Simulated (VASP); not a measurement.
Given:

```xyz
2
Lattice="0.0000 2.9523 2.8923 2.9181 0.0000 2.8923 2.9181 2.9523 0.0000" Properties=species:S:1:pos:R:3 pbc="T T T"
Cd     0.0000     0.0000     0.0000
S      1.5164     1.4762     1.4461
```

Method: PBE GGA, VASP's PBE PAW potentials (set 64) (plane waves; VASP). Numerical set-up: 400 eV cut-off, 7×7×7 Γ-centred mesh, Gaussian smearing of 0.050 eV, potentials Cd S.

Problem. Give the stress tensor in GPa (positive for a compressed cell).

Solution. 
```
 2.53   0.00   0.00
 0.00   2.43  -1.30
 0.00  -1.30   2.76
```
The pressure is its mean diagonal, 2.57 GPa.

The compound is CdS in the zinc blende structure, a metastable form; wurtzite is the usual one. The cell was not relaxed at this level, atoms are displaced from their ideal sites.
